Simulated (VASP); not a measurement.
```yaml
crystal:
  lattice:
    - [1.51170, -2.66359, 0.00000]
    - [1.51170, 2.66359, 0.00000]
    - [0.00000, 0.00000, 3.17777]
  atoms:
    - { symbol: Al, position: [0.00000, 0.00000, 0.00000] }
    - { symbol: B, position: [0.33333, 0.66667, 0.50000] }
    - { symbol: B, position: [0.67602, 0.34269, 0.50000] }
```

Calculation: PBE GGA, VASP's PBE PAW potentials (set 64) (plane waves; VASP). Settings: 520 eV cut-off, 10×10×9 Γ-centred mesh, first-order Methfessel-Paxton smearing of 0.10 eV, potentials Al B.

Task: Which forces act on the atoms, in eV/Å?

Result: 
| atom | Fx | Fy | Fz |
|---|---|---|---|
| Al1 | 0.061 | 0.002 | 0.000 |
| B2 | 0.412 | -0.076 | 0.000 |
| B3 | -0.473 | 0.073 | 0.000 |

Task: Give the stress tensor in GPa (positive for a compressed cell).

Result: 
```
 -5.04   -0.72    0.00
 -0.72  -11.27    0.00
  0.00    0.00   14.11
```
The pressure is its mean diagonal, -0.73 GPa.

The compound is AlB2 in the AlB2 type structure. The cell was not relaxed at this level, atoms are displaced from their ideal sites. The electron count is odd and the run is not spin-polarised, which forces a metal.
